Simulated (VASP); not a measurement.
A convergence study with VASP on HfO₂ (fluorite): one setting is varied, all else stays as given below, so the limit is that of these other settings. The cell's lengths are 1 % over those of the tabulated start and one atom is moved, so it is off equilibrium.

```
HfO2
1.0
    0.00000     2.56540     2.56540
    2.56540     0.00000     2.56540
    2.56540     2.56540     0.00000
Hf O
1 2
Direct
  0.00000   0.00000   0.00000
  0.25000   0.25000   0.25000
  0.73819   0.76181   0.76181
```

Calculation: PBE GGA, VASP's PBE PAW potentials (set 64) (plane waves; VASP 6.6.1). The tightest run used: 1000 eV cut-off, 8×8×8 Γ-centred mesh, Gaussian smearing of 0.050 eV, potentials Hf_pv O.

Gaps are read on the run's mesh, which can miss a band edge.

| setting | E (eV/atom) | pressure (GPa) | largest force (eV/Å) | gap on the mesh (eV) | plane waves |
|---|---|---|---|---|---|
| ENCUT = 250 | -10.3284 | -104.15 | 0.645 | 3.746 | 314 |
| ENCUT = 350 | -10.0949 | -25.96 | 0.544 | 3.685 | 531 |
| ENCUT = 450 | -10.0707 | -9.04 | 0.583 | 3.700 | 754 |

### Question
These are the cheaper rows. Estimate the results at ENCUT = 1000, and how far the last row shown lies from them.

### Answer

| quantity | tightest run | last row shown is off by |
|---|---|---|
| E (eV/atom) | -10.0728 | 0.0021 |
| pressure (GPa) | -7.67 | -1.37 |
| largest force (eV/Å) | 0.581 | 0.002 |
| gap on the mesh (eV) | 3.700 | 0.000 |

The compound is HfO2 in the fluorite structure, the high-temperature cubic form, which is unstable at 0 K; the monoclinic form is the stable one. The cell was not relaxed at this level, atoms are displaced from their ideal sites.
